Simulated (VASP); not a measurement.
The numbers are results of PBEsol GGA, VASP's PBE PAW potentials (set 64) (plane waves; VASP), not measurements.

VASP ran on this input.

### POSCAR
```
ZnCu2GeS4
1.0
 -2.5578580000   2.5578580000   5.1421610000
  2.5578580000  -2.5578580000   5.1421610000
  2.5578580000   2.5578580000  -5.1421610000
Zn Cu Ge S
1 2 1 4
direct
  0.0000000000   0.0000000000   0.0000000000
  0.2500000000   0.7500000000   0.5000000000
  0.7500000000   0.2500000000   0.5000000000
  0.5000000000   0.5000000000   0.0000000000
  0.8701200000   0.8701200000   0.4855400000
  0.1298800000   0.6154200000   0.0000000000
  0.3845800000   0.3845800000   0.5144600000
  0.6154200000   0.1298800000   0.0000000000
```

File KPOINTS:
```
Automatic mesh
0
Gamma
5 5 5
0 0 0
```

**INCAR**
```
SYSTEM = ZnCu2GeS4
PREC = Accurate; ENCUT = 300; LREAL = .FALSE.
LASPH = .TRUE.
EDIFF = 1E-6; NELM = 100; ALGO = Normal
LMAXMIX = 4
ISMEAR = -1; SIGMA = 0.05
GGA = PS
ISIF = 2
LWAVE = .FALSE.; LCHARG = .FALSE.
```

POTCAR, in this order: Zn Cu Ge_d S (PBE.64 set). Program: vasp_std.

The run wrote:

File OSZICAR:
```
       N       E                     dE             d eps       ncg     rms          rms(c)
DAV:   1     0.584087074263E+03    0.58409E+03   -0.23633E+04  1777   0.200E+03
DAV:   2     0.646451146779E+02   -0.51944E+03   -0.50274E+03  1548   0.538E+02
DAV:   3    -0.321611524746E+02   -0.96806E+02   -0.94833E+02  1908   0.182E+02
DAV:   4    -0.388374721827E+02   -0.66763E+01   -0.66104E+01  2048   0.531E+01
DAV:   5    -0.391488232991E+02   -0.31135E+00   -0.31092E+00  2264   0.115E+01    0.208E+01
DAV:   6    -0.389381680917E+02    0.21066E+00   -0.57094E+01  2276   0.118E+02    0.151E+01
DAV:   7    -0.359984315595E+02    0.29397E+01   -0.14352E+01  2008   0.101E+02    0.931E+00
DAV:   8    -0.364357183488E+02   -0.43729E+00   -0.69218E+00  2368   0.319E+01    0.483E+00
DAV:   9    -0.361816645650E+02    0.25405E+00   -0.20347E+00  2088   0.254E+01    0.678E-01
DAV:  10    -0.361905130575E+02   -0.88485E-02   -0.14046E-01  2368   0.410E+00    0.351E-01
DAV:  11    -0.361909453255E+02   -0.43227E-03   -0.98181E-03  2552   0.778E-01    0.161E-01
DAV:  12    -0.361911959553E+02   -0.25063E-03   -0.13375E-03  2205   0.465E-01    0.870E-02
DAV:  13    -0.361911405961E+02    0.55359E-04   -0.89836E-04  2304   0.597E-01    0.406E-02
DAV:  14    -0.361911374364E+02    0.31597E-05   -0.96145E-05  2440   0.144E-01    0.231E-02
DAV:  15    -0.361911385872E+02   -0.11508E-05   -0.31212E-05  2805   0.870E-02    0.146E-02
DAV:  16    -0.361911384274E+02    0.15983E-06   -0.19062E-05  2192   0.707E-02    0.569E-03
DAV:  17    -0.361911385766E+02   -0.14919E-06   -0.90464E-07   994   0.100E-02
   1 F= -.36191139E+02 E0= -.36191137E+02  d E =-.372176E-05
```

OUTCAR:
```
------------------------ aborting loop because EDIFF is reached ----------------------------------------
  FORCE on cell =-STRESS in cart. coord.  units (eV):
  Direction    XX          YY          ZZ          XY          YZ          ZX
  --------------------------------------------------------------------------------------
  Total        6.1646617      6.1646617      6.1974398      0.0000000      0.0000000      0.0000000
  in kB       73.3941271     73.3941271     73.7843700      0.0000000      0.0000000      0.0000000
  external PRESSURE =      73.5242081 kB  Pullay stress =       0.0000000 kB
  volume of cell :      134.57
      direct lattice vectors                 reciprocal lattice vectors
    -2.557858000  2.557858000  5.142161000     0.000000000  0.195476058  0.097235384
     2.557858000 -2.557858000  5.142161000     0.195476058  0.000000000  0.097235384
     2.557858000  2.557858000 -5.142161000     0.195476058  0.195476058  0.000000000
  FREE ENERGIE OF THE ION-ELECTRON SYSTEM (eV)
  ---------------------------------------------------
  free  energy   TOTEN  =       -36.1911385766 eV

  energy  without entropy=      -36.1911348548  energy(sigma->0) =      -36.19113672
```
(Selected blocks of OUTCAR.)

OUTCAR:
```
 val. band max:        5.8249892082   @ k =   0.0000   0.0000   0.0000

 cond. band min:       6.7041173461   @ k =   0.0000   0.0000   0.0000


 Fermi energy:         6.2853903584

 k-point     1 :       0.0000    0.0000    0.0000
  band No.  band energies     occupation
      1     -19.8949      2.00000
      2     -19.8949      2.00000
      3     -19.8805      2.00000
      4     -19.8365      2.00000
      5     -19.8238      2.00000
      6     -10.0590      2.00000
      7      -7.8490      2.00000
      8      -7.7840      2.00000
      9      -7.7840      2.00000
     10      -3.8239      2.00000
     11      -1.8278      2.00000
     12      -1.7230      2.00000
     13      -1.7230      2.00000
     14      -1.6578      2.00000
     15      -1.5615      2.00000
     16      -0.7613      2.00000
     17      -0.4307      2.00000
     18       0.1311      2.00000
     19       0.3506      2.00000
     20       0.3506      2.00000
     21       0.9527      2.00000
     22       1.3953      2.00000
     23       1.3953      2.00000
     24       1.6630      2.00000
     25       2.2890      2.00000
     26       2.2890      2.00000
     27       3.1937      2.00000
     28       3.2693      2.00000
     29       3.3134      2.00000
     30       3.3134      2.00000
     31       3.4774      2.00000
     32       3.5701      2.00000
     33       3.7022      2.00000
     34       5.4368      2.00000
     35       5.8250      1.99980
     36       5.8250      1.99980
     37       6.7041      0.00046
     38       7.6590      0.00000
     39       9.1454      0.00000
     40       9.6551      0.00000
     41       9.6551      0.00000
     42       9.7227      0.00000
     43      10.7079      0.00000

 k-point     2 :       0.2000    0.0000   -0.0000
  band No.  band energies     occupation
      1     -19.8948      2.00000
      2     -19.8947      2.00000
      3     -19.8807      2.00000
      4     -19.8366      2.00000
      5     -19.8235      2.00000
...
```

At this cut-off the stress carries a Pulay error, which pulls relaxed volumes low.

The structure comes from a computed database's ZnCu2GeS4 entry; how it stands against other phases isn't given here. The cell was not relaxed at this level, and its volume differs by -5.9 % from the start's.
